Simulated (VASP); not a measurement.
Output of a VASP run:

### OSZICAR
```
       N       E                     dE             d eps       ncg     rms          rms(c)
DAV:   1     0.142144812279E+03    0.14214E+03   -0.10394E+04  1728   0.158E+03
DAV:   2    -0.156804862290E+02   -0.15783E+03   -0.14942E+03  1964   0.398E+02
DAV:   3    -0.235182875535E+02   -0.78378E+01   -0.77395E+01  2368   0.861E+01
DAV:   4    -0.238396666249E+02   -0.32138E+00   -0.32117E+00  2380   0.160E+01
DAV:   5    -0.238468665654E+02   -0.71999E-02   -0.71993E-02  2368   0.210E+00    0.219E+01
DAV:   6    -0.204638916022E+02    0.33830E+01   -0.17681E+01  2148   0.347E+01    0.901E+00
DAV:   7    -0.204021647801E+02    0.61727E-01   -0.12419E+00  2284   0.904E+00    0.627E+00
DAV:   8    -0.203904100001E+02    0.11755E-01   -0.25322E-01  2028   0.457E+00    0.113E+00
DAV:   9    -0.203804890393E+02    0.99210E-02   -0.76983E-02  2184   0.182E+00    0.474E-01
DAV:  10    -0.203800829602E+02    0.40608E-03   -0.46879E-03  2008   0.769E-01    0.194E-01
DAV:  11    -0.203800722560E+02    0.10704E-04   -0.41926E-04  2108   0.208E-01    0.288E-02
DAV:  12    -0.203800680797E+02    0.41763E-05   -0.96849E-06  2164   0.361E-02    0.985E-03
DAV:  13    -0.203800680182E+02    0.61576E-07   -0.37550E-07  2004   0.709E-03
   1 F= -.20380068E+02 E0= -.20380325E+02  d E =0.770622E-03
```

File OUTCAR:
```
------------------------ aborting loop because EDIFF is reached ----------------------------------------
  FORCE on cell =-STRESS in cart. coord.  units (eV):
  Direction    XX          YY          ZZ          XY          YZ          ZX
  --------------------------------------------------------------------------------------
  Total       -0.0139137     -0.0139137     -0.0139137      0.0000000      0.0000000     -0.0000000
  in kB       -0.9186703     -0.9186703     -0.9186703      0.0000000      0.0000000     -0.0000000
  external PRESSURE =      -0.9186703 kB  Pullay stress =       0.0000000 kB
  volume of cell :       24.27
      direct lattice vectors                 reciprocal lattice vectors
     0.000000000  2.297844776  2.297844776    -0.217595203  0.217595203  0.217595203
     2.297844776  0.000000000  2.297844776     0.217595203 -0.217595203  0.217595203
     2.297844776  2.297844776  0.000000000     0.217595203  0.217595203 -0.217595203
  FREE ENERGIE OF THE ION-ELECTRON SYSTEM (eV)
  ---------------------------------------------------
  free  energy   TOTEN  =       -20.3800680182 eV

  energy  without entropy=      -20.3808386401  energy(sigma->0) =      -20.38032489
```
(Selected blocks of OUTCAR.)

### POSCAR
```
ZrN
1
    0.0000000000     2.2978447759     2.2978447759
    2.2978447759     0.0000000000     2.2978447759
    2.2978447759     2.2978447759    -0.0000000000
Zr N
1 1
Direct
  0.0000000000   0.0000000000   0.0000000000
  0.5000000000   0.5000000000   0.5000000000
```

Q: Write an INCAR and KPOINTS that could have produced this output.

A: Several could match; the one computed here: the input of the run itself, PBE GGA, plane waves, VASP's PBE PAW potentials (set 64).

INCAR:
```
ALGO = Normal
EDIFF = 1E-7
ENCUT = 600
GGA = PE
ISIF = 2
ISMEAR = 1
LASPH = .TRUE.
LCHARG = .FALSE.
LMAXMIX = 4
LREAL = .FALSE.
LWAVE = .FALSE.
NELM = 100
PREC = Accurate
SIGMA = 0.1
SYSTEM = ZrN
```

**KPOINTS**
```
Regular mesh
0
Gamma
12 12 12
```

POTCAR, in this order: Zr_sv N (PBE.64 set). Program: vasp_std.

The compound is ZrN in the rock salt structure. It was relaxed first. The electron count is odd and the run is not spin-polarised, which forces a metal.
